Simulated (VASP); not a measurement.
Consider the following.

```xyz
3
Lattice="3.8137 0.0000 0.0000 -1.9068 3.3027 0.0000 0.0000 0.0000 6.4494" Properties=species:S:1:pos:R:3 pbc="T T T"
Mg     0.0000     0.0000     0.0000
Br     0.0000     2.2018     1.5046
Br     1.9068     1.1009     4.9448
```

Method: PBEsol GGA, VASP's PBE PAW potentials (set 64) (plane waves; VASP). Run with 400 eV cut-off, 7×7×4 Γ-centred mesh, Gaussian smearing of 0.010 eV, potentials Mg Br.

Without a dispersion term in the relaxation, distances and binding between the weakly bound layers, chains or molecules are unreliable, and so is what depends on them.

Question: Give the electronic dielectric tensor ε∞ (DFPT, local fields included).

Answer: 
```
3.52  0.00  0.00
0.00  3.52  0.00
0.00  0.00  3.08
```

Question: Give the Born effective charges.

Answer: 
```csv
atom,Z*xx,Z*yy,Z*zz,mean
Mg1,2.33,2.33,1.45,2.04
Br2,-1.17,-1.17,-0.72,-1.02
Br3,-1.17,-1.17,-0.72,-1.02
```

Question: And the static tensor with the ions free?

Answer: 
```
7.16  0.00  0.00
0.00  7.16  0.00
0.00  0.00  3.72
```

Question: Which frequencies do the optical Γ-point modes have (no LO-TO splitting)?

Answer: 92 (×2), 145, 207 (×2), 306 cm⁻¹.

The structure comes from a computed database's MgBr2 entry (P-3m1); how it stands against other phases isn't given here. It was relaxed first.
